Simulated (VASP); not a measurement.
These are PBEsol GGA with spin-orbit coupling, VASP's PBE PAW potentials (set 64) (plane waves; VASP) values and carry that method's errors.

VASP ran on this input.

INCAR:
```
ALGO=Normal
EDIFF=1E-6
ENCUT=300
GGA=PS
GGA_COMPAT=.FALSE.
ISIF=2
ISMEAR=-1
LASPH=.TRUE.
LCHARG=.FALSE.
LMAXMIX=6
LNONCOLLINEAR=.TRUE.
LORBIT=11
LREAL=.FALSE.
LSORBIT=.TRUE.
LWAVE=.FALSE.
MAGMOM=21*0.0
NELM=100
PREC=Accurate
SIGMA=0.136
SYSTEM=HgPPt5
```

**POSCAR**
```
HgPPt5
3.939040
  1.0000000000   0.0000000000   0.0000000000
  0.0000000000   1.0000000000   0.0000000000
  0.0000000000   0.0000000000   1.8303546042
Hg P Pt
1 1 5
Cart
  0.5000000000   0.5000000000   0.0000000000
  0.0000000000   0.0000000000   0.9151773021
  0.0000000000   0.5000000000   0.5547255699
  0.0000000000   0.5000000000   1.2756290343
  0.5000000000   0.0000000000   0.5547255699
  0.5000000000   0.0000000000   1.2756290343
  0.0000000000   0.0000000000   0.0000000000
```

KPOINTS:
```
Automatic mesh
0
Gamma
6 6 3
0 0 0
```

POTCAR, in this order: Hg P Pt (PBE.64 set). Program: vasp_ncl.

What VASP printed:

OUTCAR:
```
 ion  position               nearest neighbor table
   1  0.500  0.500  0.000-   7 2.79   7 2.79   7 2.79   7 2.79   3 2.94   5 2.94   6 2.94   4 2.94
                             3 2.94   4 2.94   5 2.94   6 2.94
   2  0.000  0.000  0.500-   3 2.43   4 2.43   5 2.43   6 2.43   3 2.43   4 2.43   5 2.43   6 2.43
  LATTYP: Found a simple tetragonal cell.
 ALAT       =     3.9390400000
 C/A-ratio  =     1.8303546042
 Subroutine PRICEL returns:
 Original cell was already a primitive cell.
 Subroutine GETGRP returns: Found 16 space group operations
The static configuration has the point symmetry D_4h.
The dynamic configuration has the point symmetry D_4h.
The overall configuration has the point symmetry D_4h.
 Subroutine INISYM returns: Found 16 space group operations
 Subroutine IBZKPT returns following result:
 Found     20 irreducible k-points:

 Following reciprocal coordinates:
            Coordinates               Weight
  0.000000  0.000000  0.000000      1.000000
  0.166667  0.000000  0.000000      4.000000
  0.333333  0.000000  0.000000      4.000000
  0.500000  0.000000  0.000000      2.000000
  0.166667  0.166667  0.000000      4.000000
  0.333333  0.166667  0.000000      8.000000
  0.500000  0.166667  0.000000      4.000000
  0.333333  0.333333  0.000000      4.000000
  0.500000  0.333333  0.000000      4.000000
  0.500000  0.500000  0.000000      1.000000
  0.000000  0.000000  0.333333      2.000000
  0.166667  0.000000  0.333333      8.000000
  0.333333  0.000000  0.333333      8.000000
  0.500000  0.000000  0.333333      4.000000
  0.166667  0.166667  0.333333      8.000000
  0.333333  0.166667  0.333333     16.000000
  0.500000  0.166667  0.333333      8.000000
  0.333333  0.333333  0.333333      8.000000
  0.500000  0.333333  0.333333      8.000000
  0.500000  0.500000  0.333333      2.000000
   k-points           NKPTS =     20   k-points in BZ     NKDIM =     20   number of bands    NBANDS=     80
...
```

OSZICAR:
```
       N       E                     dE             d eps       ncg     rms          rms(c)
DAV:   1     0.315822393100E+03    0.31582E+03   -0.24200E+04  3280   0.103E+03
DAV:   2    -0.300149835759E+02   -0.34584E+03   -0.33005E+03  3512   0.285E+02
DAV:   3    -0.467390848231E+02   -0.16724E+02   -0.16158E+02  3752   0.611E+01
DAV:   4    -0.470749985417E+02   -0.33591E+00   -0.33446E+00  3624   0.863E+00
DAV:   5    -0.470831560550E+02   -0.81575E-02   -0.81533E-02  3736   0.124E+00    0.328E+01
DAV:   6    -0.451098601079E+02    0.19733E+01   -0.65247E+00  3544   0.153E+01    0.180E+01
DAV:   7    -0.449273564264E+02    0.18250E+00   -0.63938E-01  3632   0.649E+00    0.796E+00
DAV:   8    -0.449091652033E+02    0.18191E-01   -0.86989E-02  3536   0.227E+00    0.252E+00
DAV:   9    -0.449058692435E+02    0.32960E-02   -0.12861E-02  3632   0.944E-01    0.602E-01
DAV:  10    -0.449052569140E+02    0.61233E-03   -0.31529E-03  3432   0.390E-01    0.331E-01
DAV:  11    -0.449053312625E+02   -0.74348E-04   -0.16030E-03  3536   0.367E-01    0.201E-01
DAV:  12    -0.449051472804E+02    0.18398E-03   -0.59936E-04  3440   0.233E-01    0.468E-02
DAV:  13    -0.449051494307E+02   -0.21502E-05   -0.34983E-05  3504   0.318E-02    0.147E-02
DAV:  14    -0.449051486834E+02    0.74729E-06   -0.17859E-06  2616   0.962E-03
   1 F= -.44905149E+02 E0= -.44806921E+02  d E =-.196455E+00  mag=    -0.0000    -0.0000    -0.0000
```

**OUTCAR**
```
------------------------ aborting loop because EDIFF is reached ----------------------------------------
  FORCE on cell =-STRESS in cart. coord.  units (eV):
  Direction    XX          YY          ZZ          XY          YZ          ZX
  --------------------------------------------------------------------------------------
  Total       -2.9538966     -2.9538966     -4.3066258      0.0000000      0.0000000     -0.0000000
  in kB      -42.3057556    -42.3057556    -61.6795670      0.0000000      0.0000000     -0.0000000
  external PRESSURE =     -48.7636928 kB  Pullay stress =       0.0000000 kB
  volume of cell :      111.87
      direct lattice vectors                 reciprocal lattice vectors
     3.939040000  0.000000000  0.000000000     0.253868963  0.000000000  0.000000000
     0.000000000  3.939040000  0.000000000     0.000000000  0.253868963  0.000000000
     0.000000000  0.000000000  7.209840000     0.000000000  0.000000000  0.138699333
 POSITION                                       TOTAL-FORCE (eV/Angst)
 -----------------------------------------------------------------------------------
      1.96952      1.96952      0.00000         0.000000      0.000000      0.000000
      0.00000      0.00000      3.60492         0.000000      0.000000      0.000000
      0.00000      1.96952      2.18509         0.000000     -0.000000     -0.089105
      0.00000      1.96952      5.02475         0.000000     -0.000000      0.089105
      1.96952      0.00000      2.18509        -0.000000      0.000000     -0.089105
      1.96952      0.00000      5.02475         0.000000      0.000000      0.089105
      0.00000      0.00000      0.00000         0.000000      0.000000      0.000000
 -----------------------------------------------------------------------------------
    total drift:                                0.000000     -0.000000      0.000000
  FREE ENERGIE OF THE ION-ELECTRON SYSTEM (eV)
  ---------------------------------------------------
  free  energy   TOTEN  =       -44.9051486834 eV

  energy  without entropy=      -44.7086938302  energy(sigma->0) =      -44.80692126

 total charge

# of ion       s       p       d       tot
------------------------------------------
    1        0.701   0.527   9.341  10.568
    2        0.967   1.365   0.000   2.332
    3        0.615   0.586   8.120   9.321
    4        0.615   0.586   8.120   9.321
    5        0.615   0.586   8.120   9.321
    6        0.615   0.586   8.120   9.321
    7        0.563   0.474   8.111   9.148
--------------------------------------------------
tot          4.689   4.710  49.934  59.333

 magnetization (x)

# of ion       s       p       d       tot
------------------------------------------
    1        0.000   0.000   0.000   0.000
    2       -0.000   0.000   0.000  -0.000
    3        0.000   0.000   0.000   0.000
    4        0.000  -0.000   0.000  -0.000
    5        0.000   0.000   0.000   0.000
    6        0.000   0.000   0.000   0.000
    7       -0.000   0.000   0.000  -0.000
--------------------------------------------------
tot          0.000  -0.000   0.000  -0.000

 magnetization (y)

# of ion       s       p       d       tot
------------------------------------------
    1        0.000   0.000  -0.000  -0.000
    2        0.000   0.000   0.000   0.000
    3        0.000  -0.000   0.000  -0.000
    4        0.000  -0.000   0.000  -0.000
    5        0.000  -0.000   0.000  -0.000
    6        0.000  -0.000   0.000  -0.000
    7       -0.000  -0.000   0.000   0.000
--------------------------------------------------
tot         -0.000  -0.000   0.000  -0.000

 magnetization (z)

# of ion       s       p       d       tot
------------------------------------------
    1        0.000  -0.000  -0.000  -0.000
    2        0.000  -0.000   0.000  -0.000
    3        0.000   0.000   0.000   0.000
    4        0.000  -0.000   0.000   0.000
    5        0.000   0.000   0.000   0.000
    6        0.000   0.000   0.000   0.000
    7        0.000   0.000   0.000   0.000
--------------------------------------------------
tot          0.000   0.000   0.000   0.000

 Ion:    1  E_soc:     -0.6447106

 Ion:    2  E_soc:     -0.0011341

 Ion:    3  E_soc:     -0.6846259

 Ion:    4  E_soc:     -0.6846259

 Ion:    5  E_soc:     -0.6846258

 Ion:    6  E_soc:     -0.6846258

 Ion:    7  E_soc:     -0.6950915
```
(Selected blocks of OUTCAR.)

At this cut-off the stress carries a Pulay error, which pulls relaxed volumes low.

The structure comes from a computed database's HgPPt5 entry (P4/mmm); how it stands against other phases isn't given here. The cell was not relaxed at this level. The run is one of a series of settings (GGA_COMPAT = .FALSE., LNONCOLLINEAR = .TRUE., LSORBIT = .TRUE., MAGMOM = 0.0 0.0 0.0 0.0 0.0 0.0 0.0 0.0 0.0 0.0 0.0 0.0 0.0 0.0 0.0 0.0 0.0 0.0 0.0 0.0 0.0, program vasp_ncl against the base run), some of them coarse on purpose.
